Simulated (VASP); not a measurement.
A hop in Cu (fcc): Cu adatom between hollow sites of the close-packed face, in a supercell of 37 atoms. Nudged elastic band with 3 images between relaxed ends, without a climbing image, so the barrier is a lower bound. Method: PBE GGA, VASP's PBE PAW potentials (set 64) (plane waves; VASP 6.6.1). Settings: PREC = Normal, LREAL = Auto, ISYM = 0, 400 eV cut-off, 3×3×1 Monkhorst-Pack mesh, first-order Methfessel-Paxton smearing of 0.10 eV, potentials Cu.

The cell holds a wide vacuum, so values per volume refer to the whole cell.

First end (POSCAR):

```
Cu37
1.0
     7.703582    0.000000    0.000000
     3.851791    6.671497    0.000000
     0.000000    0.000000   20.373341
Cu
37
Direct
     0.999984    0.999984    0.346292
     0.333513    0.999978    0.346236
     0.666538    0.000010    0.346415
     0.999978    0.333513    0.346236
     0.333414    0.333414    0.347006
     0.666376    0.333573    0.347011
     0.000010    0.666538    0.346415
     0.333573    0.666376    0.347011
     0.666660    0.666660    0.346383
     0.111184    0.111184    0.448153
     0.444623    0.110475    0.448184
     0.778117    0.110538    0.448180
     0.110475    0.444624    0.448184
     0.444439    0.444439    0.448087
     0.778195    0.444757    0.448167
     0.110538    0.778117    0.448180
     0.444757    0.778195    0.448167
     0.777728    0.777728    0.448964
     0.888395    0.222559    0.550855
     0.222520    0.222520    0.550856
     0.555682    0.221888    0.550161
     0.888871    0.555569    0.552062
     0.221888    0.555682    0.550161
     0.555758    0.555758    0.550170
     0.888819    0.888819    0.552058
     0.222559    0.888394    0.550855
     0.555569    0.888871    0.552062
     0.000202    0.000202    0.653295
     0.333091    0.000193    0.653348
     0.666115    0.000918    0.654413
     0.000193    0.333091    0.653348
     0.330929    0.330929    0.652154
     0.671573    0.330717    0.652140
     0.000918    0.666115    0.654413
     0.330717    0.671573    0.652140
     0.666140    0.666140    0.654412
     0.444402    0.444402    0.743015
```

Last end:

```
Cu37
1.0
     7.703582    0.000000    0.000000
     3.851791    6.671497    0.000000
     0.000000    0.000000   20.373341
Cu
37
Direct
     0.999983    0.999983    0.346313
     0.333522    0.999888    0.346512
     0.666562   -0.000027    0.346254
     0.999888    0.333522    0.346512
     0.333387    0.333387    0.346508
     0.666449    0.333602    0.346958
    -0.000027    0.666562    0.346254
     0.333602    0.666449    0.346958
     0.666600    0.666600    0.346929
     0.111204    0.111204    0.448284
     0.444389    0.111147    0.448292
     0.777847    0.110768    0.448464
     0.111147    0.444389    0.448292
     0.444154    0.444154    0.448015
     0.778264    0.444272    0.447995
     0.110768    0.777847    0.448464
     0.444272    0.778264    0.447995
     0.777919    0.777919    0.448454
     0.888784    0.222831    0.550926
     0.222283    0.222283    0.552235
     0.554966    0.222822    0.550947
     0.888807    0.555051    0.550917
     0.222822    0.554966    0.550947
     0.555562    0.555562    0.549509
     0.888809    0.888809    0.551662
     0.222831    0.888784    0.550926
     0.555051    0.888807    0.550917
     0.000060    0.000060    0.653213
     0.333747   -0.000643    0.654397
     0.666375    0.000081    0.653268
    -0.000643    0.333747    0.654397
     0.333728    0.333728    0.654420
     0.669140    0.328683    0.652177
     0.000081    0.666375    0.653268
     0.328683    0.669140    0.652177
     0.668941    0.668941    0.652164
     0.555600    0.555600    0.743268
```

### Question
Predict the energy profile and the barrier.

### Answer

```
image  path length (Å)  E − E(first end) (eV)
-----  ---------------  ---------------------
0                 0.00                  0.000
1                 0.39                  0.023
2                 0.78                  0.051
3                 1.16                  0.030
4                 1.55                  0.010
```
The highest image is number 2 (counting the first end as 0), 0.78 Å along the path. The barrier is 0.05 eV forward and 0.04 eV back; the ends differ by 0.01 eV.

The cell is a thin slab with vacuum, built from Cu (fcc): Cu adatom between hollow sites of the close-packed face.
